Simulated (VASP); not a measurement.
Data:

```
CELL_PARAMETERS angstrom
      5.05226     0.00000     0.00000
      0.00000     3.57249     0.00000
      0.00000     0.00000    25.93510
ATOMIC_POSITIONS crystal
  In 0.00000 0.00000 0.67218
  In 0.50000 0.50000 0.60331
  In 0.00000 0.00000 0.53444
  In 0.50000 0.50000 0.46556
  In 0.00000 0.00000 0.39669
  In 0.50000 0.50000 0.32782
  N  0.25000 0.00000 0.60331
  N  0.75000 0.50000 0.67218
  N  0.25000 0.00000 0.46556
  N  0.75000 0.50000 0.53444
  N  0.25000 0.00000 0.32782
  N  0.75000 0.50000 0.39669
```

These are PBE GGA, VASP's PBE PAW potentials (set 64) (plane waves; VASP) values and carry that method's errors. Run with PREC = Normal, EDIFF = 1E-5, 450 eV cut-off, 4×6×1 Γ-centred mesh, Gaussian smearing of 0.050 eV, potentials In_d N.

The cell is held fixed and only the ions move, so the Pulay error in the stress at this cut-off doesn't affect the relaxed geometry.

Task: The ions are relaxed. Give the cell that the relaxation ends in.

Result: 
```
CELL_PARAMETERS angstrom
      5.05226     0.00000     0.00000
      0.00000     3.57249     0.00000
      0.00000     0.00000    25.93510
ATOMIC_POSITIONS crystal
  In 0.96269 0.00000 0.66467
  In 0.50572 0.50000 0.60549
  In 0.00808 0.00000 0.53358
  In 0.50808 0.50000 0.46642
  In 0.00572 0.00000 0.39451
  In 0.46269 0.50000 0.33533
  N  0.26021 0.00000 0.60387
  N  0.75593 0.50000 0.67472
  N  0.25737 0.00000 0.46499
  N  0.75737 0.50000 0.53501
  N  0.25593 0.00000 0.32528
  N  0.76021 0.50000 0.39613
```

Task: How much energy does the relaxation gain?

Result: The energy (σ→0) changes by -49.8 meV/atom, in 14 ionic steps.

```csv
step,E(σ→0) (eV),max force (eV/Å),pressure (GPa),volume (Å³)
1,-60.6855,1.866,-1.21,468.11
2,-61.0669,1.033,-0.84,468.11
3,-61.1690,0.606,-0.43,468.11
4,-61.1694,0.606,-0.40,468.11
5,-61.2305,0.326,-0.32,468.11
6,-61.2566,0.239,-0.20,468.11
7,-61.2704,0.112,-0.19,468.11
8,-61.2729,0.171,-0.18,468.11
9,-61.2798,0.085,-0.18,468.11
10,-61.2810,0.085,-0.16,468.11
11,-61.2811,0.089,-0.17,468.11
12,-61.2824,0.060,-0.13,468.11
13,-61.2825,0.033,-0.15,468.11
14,-61.2829,0.030,-0.11,468.11
```

The cell is a thin slab with vacuum, built from InN (zinc blende, a metastable form; wurtzite is the usual one): (110) face.
